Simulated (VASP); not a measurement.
VASP runs on SnTe (rock salt) share one base input (PBEsol GGA, plane waves, VASP's PBE PAW potentials (set 64)) and change the settings named in each case.

**POSCAR**
```
SnTe
1
    0.0000000000     3.1600000000     3.1600000000
    3.1600000000     0.0000000000     3.1600000000
    3.1600000000     3.1600000000     0.0000000000
Sn Te
1 1
Direct
  0.0000000000   0.0000000000   0.0000000000
  0.5000000000   0.5000000000   0.5000000000
```

KPOINTS:
```
kpoints
0
G
  6 6 6
```

**INCAR**
```
SYSTEM = SnTe
PREC = Accurate
ENCUT = 550
EDIFF = 1E-7
NELM = 100
ALGO = Normal
LREAL = .FALSE.
LASPH = .TRUE.
ISMEAR = 0
SIGMA = 0.05
GGA = PS
LMAXMIX = 4
LWAVE = .FALSE.
LCHARG = .FALSE.
ISIF = 2
```

POTCAR, in this order: Sn_d Te (PBE.64 set). Program: vasp_std.

```
change                                       electronic steps
-------------------------------------------  ----------------
base run                                                   14
LOPTICS = .TRUE., NBANDS = 11, NEDOS = 601                 13
LOPTICS = .TRUE., NBANDS = 12, NEDOS = 601                 14
LOPTICS = .TRUE., NBANDS = 14, NEDOS = 601                 14
LOPTICS = .TRUE., NBANDS = 18, NEDOS = 601                 14
LOPTICS = .TRUE., NBANDS = 26, NEDOS = 601                 12
LOPTICS = .TRUE., NBANDS = 42, NEDOS = 601                 12
LOPTICS = .TRUE., NBANDS = 74, NEDOS = 601                 14
LOPTICS = .TRUE., NBANDS = 138, NEDOS = 601                11
```

The compound is SnTe in the rock salt structure, which distorts at low temperature. The cell was not relaxed at this level.
